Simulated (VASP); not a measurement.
```
CELL_PARAMETERS angstrom
      1.65500    -2.86654     0.00000
      1.65500     2.86654     0.00000
      0.00000     0.00000     5.27000
ATOMIC_POSITIONS crystal
  Sc 0.33333 0.66667 0.25000
  Sc 0.66667 0.33333 0.75000
```

The base run (VASP): PBE GGA, plane waves, VASP's PBE PAW potentials (set 64). Settings: 400 eV cut-off, 11×11×6 Γ-centred mesh, first-order Methfessel-Paxton smearing of 0.10 eV, potentials Sc_sv.

The base run took about 10 core-seconds. Costs are core time on shared hosts, one run each; read them as rough ratios.

Pressures at a finite cut-off hold a Pulay part. The rows with Sc_sv at 400, 520 and 800 eV show how far the pressure moves with the cut-off.

| setting | cost over the base run | electronic steps | bands | pressure (GPa) |
|---|---|---|---|---|
| base run | reference | 13 | 15 | -0.84 |
| ENCUT = 520, POTCAR Sc (PBE.64 set) | within a factor of 2 | 12 | 7 | -1.75 |
| ENCUT = 520 | about 2 times | 13 | 15 | -0.77 |
| ENCUT = 800 | about 4 times | 13 | 15 | -0.73 |

Left out are runs that failed, have no time on record or changed the cell.

The crystal is elemental Sc in the hcp structure. The cell was not relaxed at this level.
